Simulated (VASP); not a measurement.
# ZnH₂S: constrained RPA: how the levels kept from screening move one pair's Coulomb integrals

ZnH₂S, molecule in box, 4 atoms in the cell. PBE, constrained RPA for the effective Coulomb interaction; PAW potentials S_GW, Zn_GW, H_GW (PBE set).

Room added around the molecule (Å): 8; Target states: HOMO and LUMO; Empty bands asked for: 328; Cutoff of the response function (eV): 80.

## Input

INCAR.step1:
```
SYSTEM = ZnH2S
ALGO     = Normal         ! electronic algorithm
EDIFF    = 1E-7           ! SCF threshold, eV
ENCUT    = 420            ! plane-wave cutoff, eV
GGA      = PE             ! functional
ISMEAR   = -1             ! smearing method
LASPH    = .True.         ! aspherical terms in the spheres
LCHARG   = .False.        ! write CHGCAR
LWAVE    = .True.         ! write WAVECAR
NELM     = 150            ! most SCF steps
PREC     = Accurate       ! precision mode
SIGMA    = 0.02           ! smearing width, eV
```

INCAR.step2, as INCAR.step1 but for:
```
- NELM = 150
+ LOPTICS = .True.
+ NBANDS = 338
+ NELM = 40
+ NELMIN = 12
```

INCAR.step3:
```
SYSTEM = ZnH2S
ALGO     = CRPA           ! electronic algorithm
ENCUT    = 420            ! plane-wave cutoff, eV
ENCUTGW  = 80             ! cutoff of the response function
GGA      = PE             ! functional
ISMEAR   = -1             ! smearing method
LASPH    = .True.         ! aspherical terms in the spheres
LCHARG   = .False.        ! write CHGCAR
LOCALIZED_BASIS= BLOCH        
LWAVE    = .False.        ! write WAVECAR
NBANDS   = 340            ! bands
NTARGET_STATES= 10 11        
PREC     = Accurate       ! precision mode
PRECFOCK = Fast         
SIGMA    = 0.02           ! smearing width, eV
```

INCAR.step4, as INCAR.step3 but for:
```
+ NCRPA_BANDS = 10 11
```

INCAR.step5 to INCAR.step6 change the same tag again: NCRPA_BANDS = 9 10 11 12, 8 9 10 11 12 13.

KPOINTS:
```
k-points
0
Gamma
  1 1 1
```

POSCAR:
```
ZnH2S
1.0
    9.5600000000      0.0000000000      0.0000000000
    0.0000000000     11.4600000000      0.0000000000
    0.0000000000      0.0000000000      9.9500000000
S Zn H
1 1 2
Direct
    0.4668985400      0.3491055800      0.5268844200
    0.4395240600      0.5264528800      0.4544321600
    0.5817520900      0.3773778300      0.5978291500
    0.4182479100      0.6508944200      0.4021708500
```

Commands (each step's output is kept before the next begins):
```
cat potpaw_PBE.64/S_GW/POTCAR potpaw_PBE.64/Zn_GW/POTCAR potpaw_PBE.64/H_GW/POTCAR > POTCAR
cp INCAR.step1 INCAR
mpirun -np 4 vasp_std > vasp.out
cp INCAR.step2 INCAR
mpirun -np 4 vasp_std > vasp.out
cp INCAR.step3 INCAR
mpirun -np 4 vasp_std > vasp.out
rm WFULL*.tmp
cp INCAR.step4 INCAR
mpirun -np 4 vasp_std > vasp.out
rm WFULL*.tmp
cp INCAR.step5 INCAR
mpirun -np 4 vasp_std > vasp.out
rm WFULL*.tmp
cp INCAR.step6 INCAR
mpirun -np 4 vasp_std > vasp.out
```

## Result

- Smallest screened Coulomb mean in the table (eV): 6.33
- Largest (eV): 6.49

The same integrals with different levels kept from screening:

| Transitions left out of the screening | Number of target states | Screened Coulomb mean (eV) | Screened exchange between states (eV) | Bare exchange between states (eV) |
|---|---|---|---|---|
| nothing | 2 | 6.33 | 0.05 | 0.08 |
| HOMO and LUMO (bands 10 to 11) | 2 | 6.33 | 0.06 | 0.08 |
| HOMO-1 to LUMO+1 (bands 9 to 12) | 2 | 6.38 | 0.06 | 0.08 |
| HOMO-2 to LUMO+2 (bands 8 to 13) | 2 | 6.49 | 0.06 | 0.08 |

Target levels:

| Band | Energy (eV) | Occupation |
|---|---|---|
| 10 | -5.82 | 1.00 |
| 11 | -1.18 | 0.00 |

VASP 6.6.1 took 193 s on 4 cores (AMD EPYC 7R43 (Zen 3)), a shared host.
